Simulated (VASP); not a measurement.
## 1 units of SrZrO3 (001), ZrO2 faces on Au(100) in VASP

How does 1 units of SrZrO3 (001), ZrO2 faces on Au(100) behave as a surface?

Main program and level: VASP 6.6.1; PBE; plane waves and PAW (Au, Zr_sv, O, Sr_sv).

## 1. Starting point

The cell holds 16 atoms: 8 Au, 2 Zr, 5 O and 1 Sr. Its edges and angles: a = 4.100 Å, b = 4.100 Å, c = 30.317 Å, α = 90.0°, β = 90.0°, γ = 90.0°. Vacuum lies along c.

As a file:

```cif
data_structure
_symmetry_space_group_name_H-M 'P 1'
_symmetry_Int_Tables_number 1
_cell_length_a 4.1000
_cell_length_b 4.1000
_cell_length_c 30.3171
_cell_angle_alpha 90.000
_cell_angle_beta 90.000
_cell_angle_gamma 90.000
_cell_volume 509.63
loop_
_atom_site_label
_atom_site_type_symbol
_atom_site_fract_x
_atom_site_fract_y
_atom_site_fract_z
_atom_site_occupancy
Au1 Au 0.00000 0.50000 0.29686 1
Au2 Au 0.50000 0.00000 0.29686 1
Au3 Au 0.00000 0.00000 0.36389 1
Au4 Au 0.50000 0.50000 0.36389 1
Au5 Au 0.00000 0.50000 0.43091 1
Au6 Au 0.50000 0.00000 0.43091 1
Au7 Au 0.00000 0.00000 0.49794 1
Au8 Au 0.50000 0.50000 0.49794 1
Zr9 Zr 0.50000 0.00000 0.56790 1
Zr10 Zr 0.50000 0.00000 0.70314 1
O11 O 0.00000 0.00000 0.56790 1
O12 O 0.50000 0.50000 0.56790 1
O13 O 0.50000 0.00000 0.63552 1
O14 O 0.00000 0.00000 0.70314 1
O15 O 0.50000 0.50000 0.70314 1
Sr16 Sr 0.00000 0.50000 0.63552 1
```

## 2. Relaxing the slab

All atoms relax at the fixed cell.

Contents of INCAR:

```
SYSTEM = SrZr2Au8O5
PREC = Normal
ENCUT = 400
EDIFF = 1E-05
NELM = 120
ISMEAR = -1
SIGMA = 0.1
LREAL = Auto
ALGO = Fast
GGA = PE
NBANDS = 94
LASPH = .TRUE.
LORBIT = 11
LWAVE = .FALSE.
LCHARG = .FALSE.
KPAR = 4
IBRION = 2
NSW = 40
ISIF = 2
EDIFFG = -0.03
POTIM = 0.4
MAXMIX = 40
IDIPOL = 3
LDIPOL = .TRUE.
DIPOL = 0.5 0.5 0.516
```

Contents of POSCAR:

```
SrZr2Au8O5
1.0
    4.1000000000      0.0000000000      0.0000000000
    0.0000000000      4.1000000000      0.0000000000
    0.0000000000      0.0000000000     30.3171054002
Au Zr O Sr
8 2 5 1
Direct
    0.0000000000      0.5000000000      0.2968621140
    0.5000000000      0.0000000000      0.2968621140
    0.0000000000      0.0000000000      0.3638881413
    0.5000000000      0.5000000000      0.3638881413
    0.0000000000      0.5000000000      0.4309141686
    0.5000000000      0.0000000000      0.4309141686
    0.0000000000      0.0000000000      0.4979401958
    0.5000000000      0.5000000000      0.4979401958
    0.5000000000      0.0000000000      0.5679007007
    0.5000000000      0.0000000000      0.7031378860
    0.0000000000      0.0000000000      0.5679007007
    0.5000000000      0.5000000000      0.5679007007
    0.5000000000      0.0000000000      0.6355192933
    0.0000000000      0.0000000000      0.7031378860
    0.5000000000      0.5000000000      0.7031378860
    0.0000000000      0.5000000000      0.6355192933
```

Contents of KPOINTS:

```
Automatic mesh
0
Gamma
8 8 1
0 0 0
```

PAW data sets: Au, Zr_sv, O and Sr_sv (PBE family, release 64).

Launch:

```sh
mpirun -np 4 vasp_std
```

The log of the run:

```text
[banner, memory and clock lines left out]
running    4 mpi-ranks, on    1 nodes
[...]
LDA part: xc-table for (Slater+PW92), standard interpolation
 POSCAR, INCAR and KPOINTS ok, starting setup
[...]
entering main loop
       N       E                     dE             d eps       ncg     rms          rms(c)
DAV:   1     0.115708373398E+04    0.11571E+04   -0.65239E+04  2964   0.119E+03
DAV:   2    -0.745987752874E+00   -0.11578E+04   -0.11092E+04  3300   0.327E+02
DAV:   3    -0.101865265744E+03   -0.10112E+03   -0.99221E+02  3496   0.903E+01
DAV:   4    -0.108365038421E+03   -0.64998E+01   -0.64393E+01  4456   0.191E+01
[...]
RMM:  32    -0.913856707675E+02   -0.13810E-04   -0.10068E-04  3114   0.246E-02    0.109E-02
RMM:  33    -0.913856828728E+02   -0.12105E-04   -0.83391E-05  2889   0.218E-02    0.981E-03
RMM:  34    -0.913856914751E+02   -0.86023E-05   -0.75649E-05  2890   0.207E-02
   1 F= -.91385691E+02 E0= -.91344619E+02  d E =-.913857E+02
[...]
WARNING in EDDRMM: call to ZHEGV failed, returncode =   6  3     19
[...]
WARNING in EDDRMM: call to ZHEGV failed, returncode =   8  4     11
[...]
WARNING in EDDRMM: call to ZHEGV failed, returncode =   8  4     40
[...]
|     The electronic self-consistency was not achieved in the given           |
[... from here on, the cycles between the ionic steps are left out ...]
   2 F= -.92261725E+02 E0= -.92215508E+02  d E =-.876033E+00
[...]
WARNING in EDDRMM: call to ZHEGV failed, returncode =   8  4     20
[...]
WARNING in EDDRMM: call to ZHEGV failed, returncode =   6  3     50
WARNING in EDDRMM: call to ZHEGV failed, returncode =   6  3     66
[...]
WARNING in EDDRMM: call to ZHEGV failed, returncode =   6  3     38
   4 F= -.92048961E+02 E0= -.92010814E+02  d E =-.104244E+00
[...]
WARNING in EDDRMM: call to ZHEGV failed, returncode =   6  3     32
[...]
WARNING in EDDRMM: call to ZHEGV failed, returncode =   6  3     10
[...]
WARNING in EDDRMM: call to ZHEGV failed, returncode =   6  3     30
[...]
WARNING in EDDRMM: call to ZHEGV failed, returncode =   6  3     11
[...]
WARNING in EDDRMM: call to ZHEGV failed, returncode =   6  3     17
[...]
WARNING in EDDRMM: call to ZHEGV failed, returncode =   8  4     77
   7 F= -.92214597E+02 E0= -.92176165E+02  d E =-.160987E+00
[...]
WARNING in EDDRMM: call to ZHEGV failed, returncode =   6  3     41
[...]
WARNING in EDDRMM: call to ZHEGV failed, returncode =   6  3     16
  10 F= -.92307286E+02 E0= -.92268526E+02  d E =-.277074E-01
[...]
WARNING in EDDRMM: call to ZHEGV failed, returncode =   6  3     17
[...]
WARNING in EDDRMM: call to ZHEGV failed, returncode =   6  3     13
  13 F= -.92366100E+02 E0= -.92326989E+02  d E =-.382603E-01
[...]
WARNING in EDDRMM: call to ZHEGV failed, returncode =   6  3     11
[...]
WARNING in EDDRMM: call to ZHEGV failed, returncode =   8  4      4
  16 F= -.92435809E+02 E0= -.92394900E+02  d E =-.198881E-01
[...]
WARNING in EDDRMM: call to ZHEGV failed, returncode =   8  4     10
  19 F= -.92458675E+02 E0= -.92416513E+02  d E =-.140031E-01
[...]
WARNING in EDDRMM: call to ZHEGV failed, returncode =   6  3     72
[...]
WARNING in EDDRMM: call to ZHEGV failed, returncode =   6  3     10
  22 F= -.92464814E+02 E0= -.92422227E+02  d E =-.476668E-02
[...]
WARNING in EDDRMM: call to ZHEGV failed, returncode =   6  3     25
[...]
WARNING in EDDRMM: call to ZHEGV failed, returncode =   6  3     32
[...]
WARNING in EDDRMM: call to ZHEGV failed, returncode =   6  3     72
  25 F= -.92471195E+02 E0= -.92428344E+02  d E =-.502105E-02
[...]
WARNING in EDDRMM: call to ZHEGV failed, returncode =   8  4     15
[...]
WARNING in EDDRMM: call to ZHEGV failed, returncode =   6  3      5
[...]
WARNING in EDDRMM: call to ZHEGV failed, returncode =   6  3     58
[...]
WARNING in EDDRMM: call to ZHEGV failed, returncode =   6  3     35
  28 F= -.92477341E+02 E0= -.92435012E+02  d E =-.614615E-02
[...]
WARNING in EDDRMM: call to ZHEGV failed, returncode =   8  4     12
[...]
WARNING in EDDRMM: call to ZHEGV failed, returncode =   6  3     16
  31 F= -.92478101E+02 E0= -.92435752E+02  d E =-.774902E-03
  34 F= -.92478058E+02 E0= -.92435687E+02  d E =-.732349E-03
  37 F= -.92478052E+02 E0= -.92435685E+02  d E =-.726866E-03
  39 F= -.92478377E+02 E0= -.92436116E+02  d E =-.324347E-03
  40 F= -.92478452E+02 E0= -.92436215E+02  d E =-.399534E-03
[...]
opt :   1.9387  next Energy=   -92.478471 (dE=-0.418E-03)
```

Elapsed: 28 min, on 4 MPI ranks of Intel Xeon 6975P-C (Granite Rapids), shared host; peak memory 2 GiB.

The logs omit lines about the potential files and the build; timing stands in the text.

From OUTCAR (step 2):

```text
 dipolmoment           0.000000      0.000000     -0.108188 electrons x Angstroem

 k-point     1 :       0.0000    0.0000    0.0000
  band No.  band energies     occupation
    ...
     72      -0.1002      2.00000
     73       0.1738      1.99996
     74       0.2195      1.99994
     75       0.2195      1.99994
     76       1.0986      1.66571
     77       2.6153      0.00000
     78       3.0366      0.00000
     79       3.0366      0.00000
     80       3.6915      0.00000
     81       3.9656      0.00000
    ...

  Total       -1.8031638     -1.8031638     -3.7546061      0.0000000      0.0000000      0.0000000
  in kB       -5.6687892     -5.6687892    -11.8037367      0.0000000      0.0000000      0.0000000
  external PRESSURE =      -7.7137717 kB  Pullay stress =       0.0000000 kB

 POSITION                                       TOTAL-FORCE (eV/Angst)
 -----------------------------------------------------------------------------------
      0.00000      2.05000      8.59858         0.000000      0.000000      0.004874
      2.05000      0.00000      8.60366         0.000000      0.000000      0.004226
      0.00000      0.00000     10.69326         0.000000      0.000000      0.013146
      2.05000      2.05000     10.69326         0.000000      0.000000      0.013146
      0.00000      2.05000     12.79857         0.000000      0.000000      0.020306
      2.05000      0.00000     12.84134         0.000000      0.000000      0.001893
      0.00000      0.00000     14.92420         0.000000      0.000000     -0.007049
      2.05000      2.05000     14.92420         0.000000      0.000000     -0.007049
      2.05000      0.00000     17.46799         0.000000      0.000000      0.035732
      2.05000      0.00000     21.52745         0.000000      0.000000     -0.041498
      0.00000      0.00000     17.61216         0.000000      0.000000      0.012950
      2.05000      2.05000     17.61216         0.000000      0.000000      0.012950
      2.05000      0.00000     19.52736         0.000000      0.000000     -0.010852
      0.00000      0.00000     21.54935         0.000000      0.000000     -0.024562
      2.05000      2.05000     21.54935         0.000000      0.000000     -0.024562
      0.00000      2.05000     19.59838         0.000000      0.000000     -0.003650
 -----------------------------------------------------------------------------------
    total drift:                                0.000000     -0.000000      0.036666

  FREE ENERGIE OF THE ION-ELECTRON SYSTEM (eV)
  ---------------------------------------------------
  free  energy   TOTEN  =       -92.4784520100 eV

  energy  without entropy=      -92.3939786265  energy(sigma->0) =      -92.43621532

 vacuum level on the upper side and lower side of the slab         5.151         6.316

[... 19 further parts left out ...]
[key lines of the parts left out:]
E-fermi :   1.2592
```

The steps of the relaxation (22 of 40):

```
step  energy less that of the first step (eV)  largest force (eV/Å)
   1                                   0.0000                2.7102
   3                                  -0.5590                0.9266
   5                                  -0.6679                1.4525
   7                                  -0.8289                0.9055
   8                                  -0.8664                0.4217
  10                                  -0.9216                0.4943
  12                                  -0.9655                0.3406
  14                                  -1.0042                0.4319
  16                                  -1.0501                0.3683
  18                                  -1.0674                0.2325
  20                                  -1.0718                0.4213
  21                                  -1.0744                0.2496
  23                                  -1.0805                0.2601
  25                                  -1.0855                0.3334
  27                                  -1.0916                0.1776
  29                                  -1.0916                0.1595
  31                                  -1.0924                0.0570
  33                                  -1.0924                0.0664
  34                                  -1.0924                0.0769
  36                                  -1.0924                0.0721
  38                                  -1.0927                0.0434
  40                                  -1.0928                0.0415
```

The atoms that moved most (Å):

```
atom     dx     dy      dz  length
 Au1  0.000  0.000  -0.401   0.401
 Au2  0.000  0.000  -0.396   0.396
 O11  0.000  0.000   0.395   0.395
 O12  0.000  0.000   0.395   0.395
 Au3  0.000  0.000  -0.339   0.339
 Au4  0.000  0.000  -0.339   0.339
Sr16  0.000  0.000   0.331   0.331
 Au5  0.000  0.000  -0.266   0.266
```

Final coordinates:

```cif
data_structure
_symmetry_space_group_name_H-M 'P 1'
_symmetry_Int_Tables_number 1
_cell_length_a 4.1000
_cell_length_b 4.1000
_cell_length_c 30.3171
_cell_angle_alpha 90.000
_cell_angle_beta 90.000
_cell_angle_gamma 90.000
_cell_volume 509.63
loop_
_atom_site_label
_atom_site_type_symbol
_atom_site_fract_x
_atom_site_fract_y
_atom_site_fract_z
_atom_site_occupancy
Au1 Au 0.00000 0.50000 0.28362 1
Au2 Au 0.50000 0.00000 0.28379 1
Au3 Au 0.00000 0.00000 0.35271 1
Au4 Au 0.50000 0.50000 0.35271 1
Au5 Au 0.00000 0.50000 0.42216 1
Au6 Au 0.50000 0.00000 0.42357 1
Au7 Au 0.00000 0.00000 0.49227 1
Au8 Au 0.50000 0.50000 0.49227 1
Zr9 Zr 0.50000 0.00000 0.57618 1
Zr10 Zr 0.50000 0.00000 0.71008 1
O11 O 0.00000 0.00000 0.58093 1
O12 O 0.50000 0.50000 0.58093 1
O13 O 0.50000 0.00000 0.64410 1
O14 O 0.00000 0.00000 0.71080 1
O15 O 0.50000 0.50000 0.71080 1
Sr16 Sr 0.00000 0.50000 0.64645 1
```

The run used up its steps with a largest force of 0.04 eV/Å at its last finished step, so it is continued.

(Continued in part 2 of 5.)

[Lines on the potential files, build, host, timing and source positions are cut from VASP's logs without a mark.]

[Logs are printed without paths, hosts, clocks, repeated set-up lines and the standing remarks that a program may print on its own settings, such as how far it seeks lower states.]

[Hosts, paths, dates, database ids (printed as entryN), source tags and the programs' standing remarks are cut or masked in the printed files.]

[In band tables of VASP the shares of atoms and orbitals are scaled to a sum of 1 inside the atoms' spheres.]

[Runs that stopped without an error message from VASP are left out.]
